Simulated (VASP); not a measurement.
Method: PBEsol GGA, VASP's PBE PAW potentials (set 64) (plane waves; VASP 6.6.1).

The input files of a VASP run:

**KPOINTS**
```
k-points along high-symmetry lines
10
Line-mode
Reciprocal
  0.000000   0.000000   0.000000 ! GAMMA
  0.000000   0.000000   0.500000 ! X

  0.000000   0.000000   0.500000 ! X
  0.250000   0.250000   0.250000 ! P

  0.250000   0.250000   0.250000 ! P
  0.000000   0.500000   0.000000 ! N

  0.000000   0.500000   0.000000 ! N
  0.000000   0.000000   0.000000 ! GAMMA

  0.000000   0.000000   0.000000 ! GAMMA
  0.500000   0.500000  -0.500000 ! M

  0.500000   0.500000  -0.500000 ! M
  0.271286   0.728714  -0.271286 ! S

 -0.271286   0.271286   0.271286 ! S_0
  0.000000   0.000000   0.000000 ! GAMMA

  0.000000   0.000000   0.500000 ! X
 -0.042572   0.042572   0.500000 ! R

  0.500000   0.500000  -0.042572 ! G
  0.500000   0.500000  -0.500000 ! M
```

### INCAR
```
SYSTEM=NbP
PREC=Accurate; ENCUT=400; LREAL=.False.
LASPH=.True.; ICHARG=11
EDIFF=1E-7; NELM=100; ALGO=Normal
LMAXMIX=4
ISMEAR=0; SIGMA=0.05
GGA=PS
LWAVE=.False.; LCHARG=.False.; LORBIT=11
```

File POSCAR:
```
NbP
1
   -1.6589746445     1.6589746445     5.6410800644
    1.6589746445    -1.6589746445     5.6410800644
    1.6589746445     1.6589746445    -5.6410800644
Nb P
2 2
Direct
  0.7501583566   0.7501583566   0.0000000000
  0.5001583566   0.0001583566   0.5000000000
  0.3324716434   0.3324716434   1.0000000000
  0.0824716434   0.5824716434   0.5000000000
```

POTCAR, in this order: Nb_sv P (PBE.64 set). Program: vasp_std. Read from the step before: CHGCAR.

Output

### OUTCAR
```
 ion  position               nearest neighbor table
   1  0.750  0.750  0.000-   4 2.52   4 2.52   3 2.52   3 2.52   3 2.52   3 2.52
   2  0.500  0.000  0.500-   3 2.52   3 2.52   4 2.52   4 2.52   4 2.52   4 2.52
   3  0.332  0.332  0.000-   2 2.52   2 2.52   1 2.52   1 2.52   1 2.52   1 2.52
   4  0.082  0.582  0.500-   1 2.52   1 2.52   2 2.52   2 2.52   2 2.52   2 2.52
  LATTYP: Found a body centered tetragonal cell.
 ALAT       =     3.3179492890
 C/A-ratio  =     3.4003413392
 Subroutine PRICEL returns:
 Original cell was already a primitive cell.
 Subroutine GETGRP returns: Found  8 space group operations
The static configuration has the point symmetry C_2v.
 The point group associated with its full space group is C_4v.
The dynamic configuration has the point symmetry C_2v.
 Subroutine INISYM returns: Found  8 space group operations
   k-points           NKPTS =     90   k-points in BZ     NKDIM =     90   number of bands    NBANDS=     22
   number of dos      NEDOS =    301   number of ions     NIONS =      4
   total plane-waves  NPLWV =  64000
   dimension x,y,z NGX =    40 NGY =   40 NGZ =   40
   dimension x,y,z NGXF=    80 NGYF=   80 NGZF=   80
   ions per type =               2   2
   PREC   = accura    normal or accurate (medium, high low for compatibility)
   ISTART =      0    job   : 0-new  1-cont  2-samecut
   ICHARG =     11    charge: 1-file 2-atom 10-const
   ISPIN  =      1    spin polarized calculation?
...
```

### OSZICAR
```
       N       E                     dE             d eps       ncg     rms          rms(c)
DAV:   1     0.303946210819E+03    0.30395E+03   -0.17603E+04  4024   0.135E+03
DAV:   2    -0.930875482051E+01   -0.31325E+03   -0.30801E+03  4744   0.503E+02
DAV:   3    -0.358019040676E+02   -0.26493E+02   -0.26181E+02  7416   0.103E+02
DAV:   4    -0.370876256439E+02   -0.12857E+01   -0.12812E+01  5762   0.212E+01
DAV:   5    -0.371492015044E+02   -0.61576E-01   -0.61546E-01  6706   0.462E+00
DAV:   6    -0.371510011737E+02   -0.17997E-02   -0.17992E-02  5650   0.688E-01
DAV:   7    -0.371511132062E+02   -0.11203E-03   -0.11202E-03  6972   0.154E-01
DAV:   8    -0.371511207517E+02   -0.75455E-05   -0.75465E-05  6046   0.286E-02
DAV:   9    -0.371511213579E+02   -0.60623E-06   -0.60524E-06  4708   0.762E-03
DAV:  10    -0.371511214014E+02   -0.43510E-07   -0.44112E-07  3804   0.204E-03
   1 F= -.37151121E+02 E0= -.37150750E+02  d E =-.743630E-03
```

OUTCAR:
```
 val. band max:       10.9171920624   @ k =  -0.2411   0.2411   0.2411

 cond. band min:      11.0019491414   @ k =   0.0000   0.5000   0.0000



 k-point     1 :       0.0000    0.0000    0.0000
  band No.  band energies     occupation
      1     -43.7783      2.00000
      2     -43.7321      2.00000
      3     -20.1325      2.00000
      4     -19.8896      2.00000
      5     -19.8896      2.00000
      6     -19.7332      2.00000
      7     -19.7332      2.00000
      8     -19.6794      2.00000
      9      -1.9461      2.00000
     10       0.6298      2.00000
     11       4.6255      2.00000
     12       7.8152      2.00000
     13       8.6645      2.00000
     14       8.6645      2.00000
     15       8.7091      2.00000
     16       9.1835      2.00000
     17       9.5803      2.00000
     18       9.5803      2.00000
     19      11.7778      0.00000
     20      12.6179      0.00000
     21      13.7612      0.00000
     22      14.2359      0.00000

 k-point     2 :       0.0000    0.0000    0.0556
  band No.  band energies     occupation
      1     -43.7767      2.00000
      2     -43.7312      2.00000
      3     -20.1274      2.00000
      4     -19.8995      2.00000
      5     -19.8968      2.00000
      6     -19.7435      2.00000
      7     -19.7403      2.00000
      8     -19.6777      2.00000
      9      -1.8572      2.00000
     10       0.6594      2.00000
     11       4.6659      2.00000
     12       7.6782      2.00000
     13       8.5855      2.00000
     14       8.6754      2.00000
     15       8.6826      2.00000
     16       9.0780      2.00000
     17       9.5562      2.00000
     18       9.6616      2.00000
     19      11.6369      0.00000
     20      12.4052      0.00000
     21      13.7307      0.00000
     22      13.9802      0.00000

 k-point     3 :       0.0000    0.0000    0.1111
  band No.  band energies     occupation
      1     -43.7721      2.00000
      2     -43.7288      2.00000
...
```

The density is held fixed in this step, so its total energy and stress have no physical meaning. The band edges printed above are taken over the sampled k-points alone, and the small gap between them isn't a true band gap: NbP is a semimetal, whose bands cross at k-points that this path doesn't sample. Spin–orbit coupling, which matters for its band crossings, is left out.

The structure comes from a computed database's NbP entry (I4_1md); how it stands against other phases isn't given here. It was relaxed first.
